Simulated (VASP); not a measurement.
OSZICAR of a VASP run on AlB$_{2}$ (AlB2 type):

OSZICAR:
```
       N       E                     dE             d eps       ncg     rms          rms(c)
DAV:   1    -0.193154440257E+01   -0.19315E+01   -0.37206E+03  1344   0.834E+02
DAV:   2    -0.231391009729E+02   -0.21208E+02   -0.20391E+02  1872   0.115E+02
DAV:   3    -0.233617815559E+02   -0.22268E+00   -0.22044E+00  1672   0.140E+01
DAV:   4    -0.233621938839E+02   -0.41233E-03   -0.41232E-03  2008   0.583E-01
DAV:   5    -0.233621948777E+02   -0.99381E-06   -0.99437E-06  1744   0.140E-02    0.545E+00
DAV:   6    -0.222187756603E+02    0.11434E+01   -0.22471E+00  1472   0.853E+00    0.261E+00
DAV:   7    -0.220061776189E+02    0.21260E+00   -0.11877E+00  1744   0.612E+00    0.805E-01
DAV:   8    -0.220087877648E+02   -0.26101E-02   -0.88690E-02  1456   0.210E+00    0.434E-01
DAV:   9    -0.220019569058E+02    0.68309E-02   -0.26246E-02  1512   0.924E-01    0.579E-02
DAV:  10    -0.220019911544E+02   -0.34249E-04   -0.39868E-04  1880   0.186E-01    0.532E-02
DAV:  11    -0.220019963616E+02   -0.52072E-05   -0.91763E-06  1656   0.234E-02    0.983E-03
DAV:  12    -0.220019932219E+02    0.31398E-05   -0.84137E-06  1584   0.171E-02    0.652E-03
DAV:  13    -0.220019931643E+02    0.57579E-07   -0.45466E-07   904   0.469E-03
   1 F= -.22001993E+02 E0= -.22001531E+02  d E =-.924265E-03
```

Which electronic solver shows in the log?

It is blocked Davidson (ALGO = Normal, or the opening steps of other solvers). The INCAR had ALGO = Normal.

Can the final energy be trusted as converged?

Self-consistency was reached. It stopped with EDIFF = 1E-6, NELM = 100 (PBE GGA, plane waves, VASP's PBE PAW potentials (set 64)). The cell is charged, with a uniform compensating background.

The compound is AlB2 in the AlB2 type structure. The cell was not relaxed at this level. The run is one of a series of settings (ISMEAR = 0, NELECT = 8.5, SIGMA = 0.05 against the base run), some of them coarse on purpose.
